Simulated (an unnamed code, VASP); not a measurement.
# WO2: VASP beside the unnamed code, part 2 of 3

One calculation is typed for both programs; each brings its own data sets. How far apart do they land? The cell is taken from a series of runs on this material, whose earlier steps may have relaxed, scaled, displaced or heated it; both programs get it as it stands.

VASP 6.6.1 and the unnamed code.

So far: Set-up; VASP: zone-centre phonons, LDA, pair 1.

### Step 3. The unnamed code: zone-centre phonons, LDA, pair 1

Level of this step: the unnamed code beside VASP: Kohn-Sham DFT, plane waves, LDA (unnamed code).

The unnamed code runs on its PAW soft_1 files.

The same cell, functional (in two slightly different forms) and mesh now go to the unnamed code, which takes its cutoff from its data sets.

input.yaml reads:

```yaml
crystal:
  lattice:
    - [2.9044350314, 0.0, 0.0]
    - [-1.4522175157, 2.4185716547, 0.0]
    - [0.0, 0.0, 28.7]
  atoms:
    - { symbol: W, position: [0.3324240221, 0.6648480443, 0.3484320557] }
    - { symbol: O, position: [0.6671213222, 0.3342426445, 0.3902744998] }
    - { symbol: O, position: [0.6671213222, 0.3342426445, 0.3065896116] }
  periodic: [true, true, false]
kpoints:
  mp_grid: { grid: [12, 12, 1] }
hamiltonian:
  xc: lda
  pseudopotentials: { kind: paw, paw: { folder: soft_1 }, xc_functional: pbe }
scf:
  occupations: { method: fixed }
output:
  eigenvalues: true
phonons:
  method: dfpt
```

Launch:

```bash
$ dft run input.yaml --threads 4 --pin off --max-ram 16384MiB --backend cpu --events-out ev --progress --plain --runs-dir out
```

Numbers of over 12 decimals in the logs are rounded to 6 here.

The log of the run:

```text
Warning: crystal.symmetry: narrowed to the stabiliser of the run's FFT grids — unitary ops 4 → 2. A phonons.method: dfpt run fills in the rows of the dynamical matrix that it does not solve by its symmetry operations, which is exact only for operations that map its FFT grids onto themselves: filled in by any other, the frequencies could depend on the order in which like atoms are typed, or, by more than the grids' own error, on where the crystal sits among the grids' points. Excluded: 2 operations. The run can therefore solve more perturbations, solve them on more k-points, or both, and cost more. [rest of the remark cut]
Engine: dft, aarch64-unknown-linux-gnu
Pseudopotentials: kind: paw
Pseudopotential: W, paw, valence charge 14, recommended cutoff 420 eV (normal), soft_1/W.paw
Pseudopotential: O, paw, valence charge 6, recommended cutoff 420 eV (normal), soft_1/O.paw
Functional definition: SPW92
  exchange = slater_x
  correlation = pw_c
Crystal: 3 atoms, lattice volume = 201.606 Å³
Basis set: ecut = 420 eV, 3967 PW (Γ), exchange–correlation on 40×40×384 points (8 copies of the dense FFT grid, shifted against one another)
Bands: 17, of which v1, the nominal top of the filled ones, is band 13 counted from 1 (12 counted from 0)
Symmetry: 4 space group operations
k-points: 43 of 144 (irreducible under 2 space group operations, time reversal used)
Non-local potential: W, projectors of the file, l = 0: 3, l = 1: 2, l = 2: 2, l = 3: 1
Non-local potential: O, projectors of the file, l = 0: 2, l = 1: 2, l = 2: 1
PAW form: soft (Blöchl's): semilocal exchange-correlation on the pseudo side does not see the compensation charge
PAW frozen core: W, regenerated for the run's functional, and the local potential with it (the file was generated under x = pbe(κ = 0.804, μ = 0.219515), c = pbe(β = 0.066725))
PAW frozen core: O, regenerated for the run's functional, and the local potential with it (the file was generated under x = pbe(κ = 0.804, μ = 0.219515), c = pbe(β = 0.066725))
PAW one-centre angular grid: W, 590 points (default); XC on 64 Gauss nodes
PAW one-centre angular grid: O, 110 points (default); XC on 64 Gauss nodes
Initial density: superposition of atomic densities (neutral atoms: chi_scale 0, normalization atom)
Initial wavefunctions: pseudopotential atomic-orbital guess
Functional: x = slater, c = lda
SCF iter   1: F=—  HF=-11244.374371 eV  |F-HF|=—  |Δ(HF+E_count)|=         —  Δρ=6.68e-2  dr2=9.65e0  ethr=3.10e-3  ⟨swp⟩=7.8  Hψ=5103  notcnv=0  defer=69
preconditioner: auto → none  [insulator: Δε(μ)=1.492 eV  Ē_g=13.353 eV  n_scr=16 (ndim 8)  ℏωp=11.1 eV  f_vac=0.801  ε∞_Penn≈1.7]
SCF iter   2: F=—  HF=-11244.609048 eV  |F-HF|=—  |Δ(HF+E_count)|=   2.35e-1  Δρ=7.96e-2  dr2=1.38e1  ethr=3.10e-3  ⟨swp⟩=6.6  Hψ=3369  notcnv=0  defer=66
SCF iter   3: F=—  HF=-11242.107701 eV  |F-HF|=—  |Δ(HF+E_count)|=    2.50e0  Δρ=1.36e-2  dr2=1.18e-1  ethr=3.10e-3  ⟨swp⟩=5.3  Hψ=2743  notcnv=0  defer=68
SCF iter   4: F=—  HF=-11242.083231 eV  |F-HF|=—  |Δ(HF+E_count)|=   2.45e-2  Δρ=5.14e-3  dr2=3.08e-2  ethr=4.53e-4  ⟨swp⟩=4.1  Hψ=2044  notcnv=0  defer=82
SCF iter   5: F=—  HF=-11242.077199 eV  |F-HF|=—  |Δ(HF+E_count)|=   6.03e-3  Δρ=1.22e-3  dr2=4.37e-3  ethr=1.18e-4  ⟨swp⟩=3.6  Hψ=1414  notcnv=0  defer=85
SCF iter   6: F=—  HF=-11242.076468 eV  |F-HF|=—  |Δ(HF+E_count)|=   7.31e-4  Δρ=3.57e-4  dr2=1.61e-4  ethr=1.68e-5  ⟨swp⟩=3.9  Hψ=1843  notcnv=0  defer=86
SCF iter   7: F=—  HF=-11242.076429 eV  |F-HF|=—  |Δ(HF+E_count)|=   3.85e-5  Δρ=2.75e-5  dr2=5.72e-7  ethr=6.19e-7  ⟨swp⟩=3.7  Hψ=1717  notcnv=0  defer=86
SCF iter   8: F=—  HF=-11242.076532 eV  |F-HF|=—  |Δ(HF+E_count)|=   1.03e-4  Δρ=8.18e-6  dr2=8.85e-8  ethr=2.20e-9  ⟨swp⟩=4.0  Hψ=1860  notcnv=0  defer=84
SCF iter   9: F=—  HF=-11242.076532 eV  |F-HF|=—  |Δ(HF+E_count)|=   2.33e-8  Δρ=2.72e-6  dr2=6.34e-9  ethr=3.40e-10  ⟨swp⟩=3.7  Hψ=1622  notcnv=0  defer=84
SCF iter  10: F=—  HF=-11242.076532 eV  |F-HF|=—  |Δ(HF+E_count)|=   2.60e-9  Δρ=2.52e-7  dr2=2.18e-10  ethr=2.44e-11  ⟨swp⟩=3.8  Hψ=1645  notcnv=0  defer=84
SCF iter  11: F=-11242.076532 eV  HF=-11242.076532 eV  |F-HF|=1.82e-11  |Δ(HF+E_count)|=  3.46e-11  Δρ=7.66e-8  dr2=1.11e-11  ethr=1.00e-12  ⟨swp⟩=20.5  Hψ=7700  notcnv=0
SCF 1 converged in 11 iterations: F = -11242.076532 eV  dr2 = 1.11e-11
  greatest PAW one-centre occupation: 0.999 electrons in one spin orbital (limit 2), on the W atom at site 0 (counted from 0), in its partial waves of l = 0
DFPT response loops at Γ: preconditioner auto → none (the input reference at scf.mixing.eps_inf says where Resta's filter doesn't serve); β = 0.50; Broyden in place of MSR1
SCF converged after 11 iterations
Free energy (F): -11242.076532 eV
Harris-Foulkes:  -11242.076532 eV  (|F-HF|=1.82e-11)
Internal energy: -11242.076532 eV  (E = F + TS)
E sigma→0 (E₀):  -11242.076532 eV
Fermi energy:    -6.353015 eV
--- Per-component energies (eV) ---
  E_band       = -710.525369
  E_kinetic    = 755.075010
  E_local      = -54345.730969  (includes V_loc(G=0)·N_el)
  E_nonlocal   = 88.454141
  E_hartree    = 26728.474314
  E_xc         = -405.426603
  E_vxc        = -410.906463  (∫ρ·V_xc dr)
  E_paw        = -8626.718740  (= ΣΔE_a)
  E_vpaw       = -254.367745  (= ΣTr[D̂ρ^β])
  E_aug_tail   = 0.001745  (compensation charges beyond the density's cutoff)
  E_ewald      = 24563.317476
  E_core_change = 0.477092  (= ΣΔE_core)
  E_smearing   = -0.000000  (= −TS)
  E_closure    = -0.000000  (closes the sum)
  Σ components = -11242.076532   (vs F -11242.076532, Δ=0.00e0)
--- Band table (eV; the first three rows and the last of 43) ---
  k-point 0: bands = [... 9 lower, -11.3767, -11.2386, -10.0525, -6.3530, -4.7583, -4.2196, -3.8831, -3.8750]
  k-point 1: bands = [... 9 lower, -11.5294, -11.4727, -9.9038, -6.5966, -4.7326, -4.0875, -3.7863, -3.6633]
  k-point 2: bands = [... 9 lower, -11.9268, -11.9098, -9.7465, -7.2663, -4.6215, -3.9511, -3.8051, -3.1261]
  k-point 42: bands = [... 9 lower, -11.5964, -11.5015, -10.0104, -8.6466, -4.6003, -2.6689, -2.6489, -1.5510]
--- Phonons (Γ-DFPT): 9 representative perturbations + reference, on 43 of 144 k-points (Σ response iterations 43) ---
  ASR residual: 1.367e-4 → 0.000e0 eV/Å²; symmetrization residual: 6.204e-6 eV/Å²
  The last average, over the group as it would stand without the narrowing to the FFT grids, took up to 2.593e-6 eV/Å² of the zone centre's force constants
  ASR residual per site (eV/Å²): 1.37e-4 1.08e-4 1.08e-4
  Γ frequencies (cm⁻¹): 0.00 0.00 0.00 469.46 470.40 485.14 493.86 692.33 723.74
  non-analytic LO–TO correction: not included (Born effective charges unavailable; polar crystals: no LO–TO splitting at Γ)
```

Run time: 33 s. Hardware: 4 threads of Arm Neoverse V2, shared host; peak memory 0.74 GiB.

Reading the cycles: dr2 is the Hartree energy of the density residual (eV), the measure of convergence; HF is the Harris–Foulkes estimate of the energy, which meets the free energy F at convergence.

### Step 4. Comparison

Known differences besides the potentials themselves: fixed occupations in the unnamed code, narrow Gaussian smearing in VASP; the unnamed code cuts the interaction across the vacuum, VASP repeats the sheet without a dipole correction; the data sets hold 26 valence electrons in the unnamed code (on its PAW soft_1 files) and 18 in VASP; the cutoff is 420 eV in the unnamed code and 600 eV in VASP; VASP's log shows a relativistic correction to its local exchange, the unnamed code's none. Total energies have different zeros and are not compared.

The two programs side by side:

```tsv
quantity	unnamed code	VASP	difference
optical mode 1 (cm⁻¹)	469.5	483.0	-2.81 %
optical mode 2 (cm⁻¹)	470.4	485.0	-3.02 %
optical mode 3 (cm⁻¹)	485.1	498.4	-2.67 %
optical mode 4 (cm⁻¹)	493.9	509.5	-3.07 %
optical mode 5 (cm⁻¹)	692.3	699.3	-1.00 %
optical mode 6 (cm⁻¹)	723.7	734.2	-1.43 %
```

Modes are paired by rising frequency, not by their patterns, so a pair may set unlike modes beside each other; they are those without the splitting of longitudinal modes. Where the cell holds vacuum, a pressure given here is an average over it and none of the material.

### Step 5. VASP: zone-centre phonons, LDA, pair 2

Second derivatives magnify differences that forces hide, and they need a tight electronic threshold.

INCAR reads:

```
SYSTEM = WO2
PREC = Accurate
ENCUT = 600
EDIFF = 1E-08
NELM = 120
ISMEAR = 0
SIGMA = 0.01
LREAL = .FALSE.
ALGO = Normal
GGA = PW92
NBANDS = 15
LASPH = .TRUE.
LORBIT = 11
LWAVE = .FALSE.
LCHARG = .FALSE.
ISIF = 2
IBRION = 8
GGA_COMPAT = .FALSE.
EFERMI = MIDGAP
NELMDL = -8
KPAR = 2
```

POSCAR reads:

```
WO2
1.0
    2.7927259918      0.0000000000      0.0000000000
   -1.3963629959      2.5153145207      0.0000000000
    0.0000000000      0.0000000000     28.7000000000
W O
1 2
Direct
    0.3341378773      0.6682757547      0.3484320557
    0.6662643946      0.3325287893      0.3902734678
    0.6662643946      0.3325287893      0.3065906437
```

KPOINTS reads:

```
Automatic mesh
0
Gamma
12 12 1
0 0 0
```

PAW data sets: W and O (LDA family, release 64).

Launch:

```bash
$ mpirun -np 2 vasp_std
```

The log of the run:

```text
[banner, memory and clock lines left out]
running    2 mpi-ranks, on    1 nodes
[...]
[... a notice as in an earlier step ...]

 LDA part: xc-table for (Slater(with rela. corr.)+PW92), standard interpolation
 POSCAR, INCAR and KPOINTS ok, starting setup
[...]
entering main loop
       N       E                     dE             d eps       ncg     rms          rms(c)
DAV:   1     0.178316919671E+03    0.17832E+03   -0.69501E+03  1298   0.978E+02
DAV:   2    -0.126275208111E+02   -0.19094E+03   -0.17489E+03  2256   0.213E+02
DAV:   3    -0.357541593637E+02   -0.23127E+02   -0.22890E+02  1843   0.984E+01
DAV:   4    -0.361218647155E+02   -0.36771E+00   -0.36649E+00  1681   0.148E+01
[...]
DAV:  26    -0.315184114230E+02   -0.24604E-07   -0.17251E-10  1191   0.636E-05    0.284E-05
DAV:  27    -0.315184114407E+02   -0.17770E-07   -0.10001E-10  1121   0.444E-05    0.130E-05
DAV:  28    -0.315184114470E+02   -0.62173E-08    0.25168E-11  1282   0.269E-05
   1 F= -.31518411E+02 E0= -.31518411E+02  d E =0.000000E+00
[...]
RMM:  10    -0.345577151504E+00   -0.19113E-06   -0.14758E-08  2261   0.964E-05    0.263E-05
RMM:  11    -0.345577173086E+00   -0.21582E-07   -0.17813E-08  2347   0.724E-05    0.444E-06
RMM:  12    -0.345577171887E+00    0.11994E-08   -0.27999E-08  2326   0.660E-05    0.181E-06
 first order change of Fermi-energy   0.21423E+00
 force on displaced ion       2 direction 2 :   0.000 -12.839   1.362
 Linear response progress:
  Degree of freedom:   6/  6
       N       E                     dE             d eps       ncg     rms          rms(c)
RMM:   1    -0.415605177402E+00   -0.41561E+00    0.24652E-01  2511   0.427E+00
RMM:   2    -0.401524894607E+00    0.14080E-01   -0.75985E-03  2002   0.723E-01    0.615E-01
RMM:   3    -0.401701803863E+00   -0.17691E-03   -0.28327E-03  2150   0.363E-01    0.323E-01
RMM:   4    -0.402431341223E+00   -0.72954E-03   -0.92102E-04  2181   0.171E-01    0.194E-01
[...]
RMM:  17    -0.402284988477E+00    0.14072E-06   -0.25740E-08  2353   0.908E-05    0.267E-06
RMM:  18    -0.402284941402E+00    0.47075E-07   -0.62766E-08  2327   0.740E-05    0.130E-06
RMM:  19    -0.402284943024E+00   -0.16224E-08   -0.21293E-08  2251   0.434E-05    0.742E-07
 first order change of Fermi-energy  -0.17582E+01
 force on displaced ion       2 direction 3 :  -0.000   1.372 -27.980
 Linear response finished
```

Parts of OUTCAR (step 5):

```text
  Total       -1.3844054     -4.2384784      0.2578935      0.0000000      0.0000000      0.0000000
  in kB      -11.0019924    -33.6835640      2.0495023      0.0000000      0.0000000      0.0000000
  external PRESSURE =     -14.2120181 kB  Pullay stress =       0.0000000 kB

 POSITION                                       TOTAL-FORCE (eV/Angst)
 -----------------------------------------------------------------------------------
     -0.00000      1.68092     10.00000         0.000000      0.044049      0.000000
      1.39636      0.83641     11.20085         0.000000     -0.022025      0.143552
      1.39636      0.83641      8.79915         0.000000     -0.022025     -0.143552
 -----------------------------------------------------------------------------------
    total drift:                                0.000000     -0.000068      0.000061

[... 1 part as in an earlier step ...]

[... 1 further part left out ...]
```

### Step 6. The unnamed code: zone-centre phonons, LDA, pair 2

The same cell, functional (in two slightly different forms) and mesh now go to the unnamed code, which takes its cutoff from its data sets.

The cell is taken from a series of runs on this material, whose earlier steps may have relaxed, scaled, displaced or heated it; both programs get it as it stands.

input.yaml, the sections that differ from step 3:

```yaml
crystal:
  lattice:
    - [2.7927259918, 0.0, 0.0]
    - [-1.3963629959, 2.5153145207, 0.0]
    - [0.0, 0.0, 28.7]
  atoms:
    - { symbol: W, position: [0.3341378773, 0.6682757547, 0.3484320557] }
    - { symbol: O, position: [0.6662643947, 0.3325287893, 0.3902734678] }
    - { symbol: O, position: [0.6662643947, 0.3325287893, 0.3065906437] }
  periodic: [true, true, false]
# kpoints, hamiltonian, scf, output, phonons: as in step 3
```

Launch:

```bash
$ dft run input.yaml --threads 4 --pin off --max-ram 16384MiB --backend cpu --events-out ev --progress --plain --runs-dir out
```

The log of the run:

```text
[...]
Crystal: 3 atoms, lattice volume = 201.606 Å³
Basis set: ecut = 420 eV, 3955 PW (Γ), exchange–correlation on 40×40×384 points (8 copies of the dense FFT grid, shifted against one another)
Bands: 17, of which v1, the nominal top of the filled ones, is band 13 counted from 1 (12 counted from 0)
Symmetry: 4 space group operations
[...]
k-point 2: bands = [... 9 lower, -12.0346, -11.6409, -9.7718, -7.3756, -4.1378, -4.1338, -4.0039, -2.9732]
  k-point 42: bands = [... 9 lower, -11.7203, -11.4400, -9.9301, -8.7608, -4.2544, -2.9417, -2.3797, -1.4399]
[...]
ASR residual: 6.481e-5 → 0.000e0 eV/Å²; symmetrization residual: 6.016e-6 eV/Å²
[...]
ASR residual per site (eV/Å²): 5.99e-5 6.48e-5 6.24e-5
  Γ frequencies (cm⁻¹): 0.00 0.00 0.00 468.39 469.41 486.95 494.05 692.21 723.74
[...]
[key lines of the parts left out:]
SCF converged after 11 iterations
Free energy (F): -11242.076277 eV
Fermi energy:    -6.361374 eV
```

Wall time 33 s (4 threads of Arm Neoverse V2, shared host); peak memory 0.74 GiB.

### Step 7. Side by side

What differs besides the data sets and the points named for the pairs above, as far as they apply: the data sets hold 26 valence electrons in the unnamed code (on its PAW soft_1 files) and 18 in VASP. Total energies have different zeros and are not compared.

The two programs side by side:

```tsv
quantity	unnamed code	VASP	difference
optical mode 1 (cm⁻¹)	468.4	481.2	-2.67 %
optical mode 2 (cm⁻¹)	469.4	484.9	-3.20 %
optical mode 3 (cm⁻¹)	486.9	501.3	-2.87 %
optical mode 4 (cm⁻¹)	494.1	510.2	-3.17 %
optical mode 5 (cm⁻¹)	692.2	699.2	-1.00 %
optical mode 6 (cm⁻¹)	723.7	734.2	-1.42 %
```

Modes are paired by rising frequency, not by their patterns, so a pair may set unlike modes beside each other; they are those without the splitting of longitudinal modes. Where the cell holds vacuum, a pressure given here is an average over it and none of the material.

(Continued in part 3 of 3.)

[Lines on the potential files, build, host, timing and source positions are cut from VASP's logs without a mark.]

[Logs are printed without paths, hosts, clocks, repeated set-up lines and the standing remarks that a program may print on its own settings, such as how far it seeks lower states.]

[Hosts, paths, dates, database ids (printed as entryN), source tags and the programs' standing remarks are cut or masked in the printed files.]

[VASP runs that did not converge can be left out without a line of their own.]
